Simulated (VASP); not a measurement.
Input:

```
CELL_PARAMETERS angstrom
      6.27045     0.00000     0.00000
      0.00000     4.43388     0.00000
      0.00000     0.00000    33.20535
ATOMIC_POSITIONS crystal
  Hg 0.00000 0.00000 0.73368
  Hg 0.50000 0.50000 0.66691
  Hg 0.00000 0.00000 0.60015
  Hg 0.50000 0.50000 0.53338
  Hg 0.00000 0.00000 0.46662
  Hg 0.50000 0.50000 0.39985
  Hg 0.00000 0.00000 0.33309
  Hg 0.50000 0.50000 0.26632
  Se 0.25000 0.00000 0.66691
  Se 0.75000 0.50000 0.73368
  Se 0.25000 0.00000 0.53338
  Se 0.75000 0.50000 0.60015
  Se 0.25000 0.00000 0.39985
  Se 0.75000 0.50000 0.46662
  Se 0.25000 0.00000 0.26632
  Se 0.75000 0.50000 0.33309
```

Calculation: PBE GGA, VASP's PBE PAW potentials (set 64) (plane waves; VASP 6.6.1). Numerical set-up: PREC = Normal, EDIFF = 1E-5, 400 eV cut-off, 3×5×1 Γ-centred mesh, Gaussian smearing of 0.050 eV, potentials Hg Se.

Q: The ions are relaxed. Give the cell that the relaxation ends in.

A: 
```
CELL_PARAMETERS angstrom
      6.27045     0.00000     0.00000
      0.00000     4.43388     0.00000
      0.00000     0.00000    33.20535
ATOMIC_POSITIONS crystal
  Hg 0.94911 0.00000 0.71642
  Hg 0.51025 0.50000 0.67420
  Hg 0.00026 0.00000 0.59596
  Hg 0.50916 0.50000 0.53629
  Hg 0.00916 0.00000 0.46371
  Hg 0.50026 0.50000 0.40404
  Hg 0.01025 0.00000 0.32580
  Hg 0.44911 0.50000 0.28358
  Se 0.26421 0.00000 0.66366
  Se 0.75414 0.50000 0.73984
  Se 0.25863 0.00000 0.53168
  Se 0.75424 0.50000 0.60278
  Se 0.25424 0.00000 0.39722
  Se 0.75863 0.50000 0.46832
  Se 0.25414 0.00000 0.26016
  Se 0.76421 0.50000 0.33634
```

Q: How much energy does the relaxation gain?

A: The energy (σ→0) changes by -56.0 meV/atom, in 22 ionic steps.

The cell is a thin slab with vacuum, built from HgSe (zinc blende): (110) face.
